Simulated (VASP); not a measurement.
All values below come from LDA (Ceperley-Alder, Perdew-Zunger), VASP's LDA PAW potentials (set 64) (plane waves; VASP).

The input files of a VASP run:

POSCAR:
```
ZrN
1
   -0.0000000000     2.2515921649     2.2515921649
    2.2515921649     0.0000000000     2.2515921649
    2.2515921649     2.2515921649    -0.0000000000
Zr N
1 1
Direct
  0.0000000000   0.0000000000   0.0000000000
  0.5000000000   0.5000000000   0.5000000000
```

INCAR:
```
NSW = 40   # most ionic steps
ENCUT = 620   # plane-wave cut-off (eV)
SYSTEM = ZrN
SIGMA = 0.1   # width (eV)
IBRION = 2
LWAVE = F
ALGO = Normal
ISMEAR = 1
ISIF = 3
LMAXMIX = 4   # l cut-off of mixed one-centre charges
EDIFFG = -0.02   # ionic stop
PREC = Accurate
EDIFF = 1E-6
LREAL = F
LCHARG = F
NELM = 100
PSTRESS = 50
LASPH = T   # aspherical one-centre terms
```

**KPOINTS**
```
Automatic mesh
0
gamma
14 14 14
0 0 0
```

POTCAR, in this order: Zr_sv N (LDA.64 set). Program: vasp_std.

Output

### OSZICAR
```
       N       E                     dE             d eps       ncg     rms          rms(c)
DAV:   1     0.145114063080E+03    0.14511E+03   -0.10666E+04  2496   0.163E+03
DAV:   2    -0.180605499951E+02   -0.16317E+03   -0.15540E+03  2860   0.395E+02
DAV:   3    -0.255351535595E+02   -0.74746E+01   -0.73523E+01  3416   0.802E+01
DAV:   4    -0.258363745713E+02   -0.30122E+00   -0.30097E+00  3444   0.147E+01
DAV:   5    -0.258412057520E+02   -0.48312E-02   -0.48308E-02  3400   0.174E+00    0.251E+01
DAV:   6    -0.225507020467E+02    0.32905E+01   -0.17374E+01  2892   0.341E+01    0.110E+01
DAV:   7    -0.224396922498E+02    0.11101E+00   -0.10097E+00  3256   0.855E+00    0.739E+00
DAV:   8    -0.224120876407E+02    0.27605E-01   -0.15731E-01  2864   0.378E+00    0.913E-01
DAV:   9    -0.224092713436E+02    0.28163E-02   -0.31618E-02  3340   0.125E+00    0.388E-01
DAV:  10    -0.224091153846E+02    0.15596E-03   -0.31112E-03  2884   0.662E-01    0.226E-01
DAV:  11    -0.224090852307E+02    0.30154E-04   -0.26213E-04  2840   0.207E-01    0.537E-02
DAV:  12    -0.224090808435E+02    0.43872E-05   -0.89790E-06  3372   0.351E-02    0.533E-03
DAV:  13    -0.224090807726E+02    0.70906E-07   -0.49926E-07  1728   0.908E-03
   1 F= -.21696624E+02 E0= -.21696285E+02  d E =-.216966E+02
```

### OUTCAR
```
------------------------ aborting loop because EDIFF is reached ----------------------------------------
  FORCE on cell =-STRESS in cart. coord.  units (eV):
  Direction    XX          YY          ZZ          XY          YZ          ZX
  --------------------------------------------------------------------------------------
  Total        0.7036722      0.7036722      0.7036722      0.0000000      0.0000000      0.0000000
  in kB       49.3834915     49.3834915     49.3834915      0.0000000      0.0000000      0.0000000
  external PRESSURE =      -0.6165085 kB  Pullay stress =      50.0000000 kB
  volume of cell :       22.83
      direct lattice vectors                 reciprocal lattice vectors
     0.000000000  2.251592165  2.251592165    -0.222065083  0.222065083  0.222065083
     2.251592165  0.000000000  2.251592165     0.222065083 -0.222065083  0.222065083
     2.251592165  2.251592165  0.000000000     0.222065083  0.222065083 -0.222065083
  FREE ENERGIE OF THE ION-ELECTRON SYSTEM (eV)
  ---------------------------------------------------
  free  energy   TOTEN  =       -22.4090807726 eV

  energy  without entropy=      -22.4080645211  energy(sigma->0) =      -22.40874202
  enthalpy is  TOTEN    =       -21.6966238612 eV   P V=        0.7124569113

 reached required accuracy - stopping structural energy minimisation
```
(Selected blocks of OUTCAR.)

The compound is ZrN in the rock salt structure. It was relaxed first under an external pressure of 5 GPa. The electron count is odd and the run is not spin-polarised, which forces a metal.
